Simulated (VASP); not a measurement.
VASP runs on Dy (space group P6_3/mmc) share one base input (PBE GGA, plane waves, VASP's PBE PAW potentials (set 64)) and change the settings named in each case.

**KPOINTS**
```
K-points
0
Gamma
 10 10 6
0 0 0
```

INCAR:
```
! general
SYSTEM  = Dy
PREC    = Accurate
ENCUT   = 300
LREAL   = F
LASPH   = T

! electronic loop
EDIFF   = 1E-6
NELM    = 100
ALGO    = Normal
LMAXMIX = 6

! smearing
ISMEAR  = 0
SIGMA   = 0.2

! functional
GGA     = PE

! spin
ISPIN   = 2

! ions
ISIF    = 2

! output
LWAVE   = F
LCHARG  = F
LORBIT  = 11
```

### POSCAR
```
Dy
1
    3.7134320000     0.0000000000     0.0000000000
   -1.8567160000     3.2159260000     0.0000000000
    0.0000000000     0.0000000000     5.6879690000
Dy
2
Direct
  0.3333330000   0.6666670000   0.2500000000
  0.6666670000   0.3333330000   0.7500000000
```

POTCAR, in this order: Dy (PBE.64 set). Program: vasp_std. The INCAR's line for the spin-polarised start is left out here.

| change | E (eV/atom) | P (GPa) | moment (μB) | −TS (eV) |
|---|---|---|---|---|
| base run | -7.8121 | -0.75 | 9.74 | -0.2461 |
| EDIFF = 1E-01 | ___ | ___ | ___ | ___ |
| EDIFF = 1E-02 | -7.8037 | 4.84 | 9.80 | -0.2964 |
| EDIFF = 1E-03 | -7.8109 | 1.51 | 9.74 | -0.2506 |
| EDIFF = 1E-04 | -7.8121 | -0.05 | 9.73 | -0.2460 |
| EDIFF = 1E-05 | ___ | ___ | ___ | ___ |
| EDIFF = 1E-06 | -7.8121 | -0.75 | 9.74 | -0.2461 |
| EDIFF = 1E-08 | -7.8121 | -0.79 | 9.74 | -0.2461 |
| EDIFF = 1E-10 | -7.8121 | -0.78 | 9.74 | -0.2461 |
| EDIFF = 1E-12 (crashed) | - | - | - | - |
| IVDW = 10 | -10.2823 | -4.06 | 9.74 | -0.2461 |
| IVDW = 11 | -8.1523 | -2.58 | 9.74 | -0.2461 |
| GGA = RP, IVDW = 11 | -8.0083 | -0.19 | 9.80 | -0.2317 |

Task: Fill in the missing entries.

Result: 
- EDIFF = 1E-05, E (eV/atom): -7.8120
- EDIFF = 1E-05, P (GPa): -0.63
- EDIFF = 1E-05, moment (μB): 9.74
- EDIFF = 1E-05, −TS (eV): -0.2464
- EDIFF = 1E-01, E (eV/atom): -7.8485
- EDIFF = 1E-01, P (GPa): -16.67
- EDIFF = 1E-01, moment (μB): 9.80
- EDIFF = 1E-01, −TS (eV): -0.1929

Energies of different potentials or functionals have different zeros.  The runs start ferromagnetic, with 5 μB on each Dy atom; the moment listed is the spin moment of the whole two-atom cell, with no orbital part.

The structure comes from a computed database's Dy entry; how it stands against other phases isn't given here. The cell was not relaxed at this level.
